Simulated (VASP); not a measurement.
Data:

```xyz
1
Lattice="2.2448 0.0000 0.0000 0.0000 2.2448 0.0000 0.0000 0.0000 2.2448" Properties=species:S:1:pos:R:3 pbc="T T T"
F      0.0000     0.0000     0.0000
```

Calculation: PBEsol GGA, VASP's PBE PAW potentials (set 64) (plane waves; VASP). Settings: 520 eV cut-off, 10×10×10 Γ-centred mesh, Gaussian smearing of 0.050 eV, potentials F. The run is not spin-polarised, so a magnetic state of this open-shell metal isn't tested.

Energy and stress use the plane-wave basis of the starting cell.

### Question
The ions, cell shape and volume are relaxed. Predict the relaxed structure.

### Answer

```xyz
1
Lattice="2.1295 0.0000 0.0000 0.0000 2.1295 0.0000 0.0000 0.0000 2.1295" Properties=species:S:1:pos:R:3 pbc="T T T"
F      0.0000     0.0000     0.0000
```
Space group Pm-3m (221), at a tolerance of 0.03 Å.

### Question
How do energy and volume change from the first to the last step?

### Answer
The energy (σ→0) changes by -52.3 meV/atom and the volume by -14.6 %, in 4 ionic steps.

```
step  E(σ→0) (eV)  max force (eV/Å)  pressure (GPa)  volume (Å³)
----  -----------  ----------------  --------------  -----------
1         -1.1467             0.000           -8.71        11.31
2         -1.1886             0.000           -4.57        10.33
3         -1.1989             0.000           -0.47         9.72
4         -1.1990             0.000            0.06         9.66
```

The structure was generated: F was put into the simple-cubic type (Pm-3m), which need not be its known phase. This run relaxes it. Symmetry was kept, so distortions that lower it aren't found.
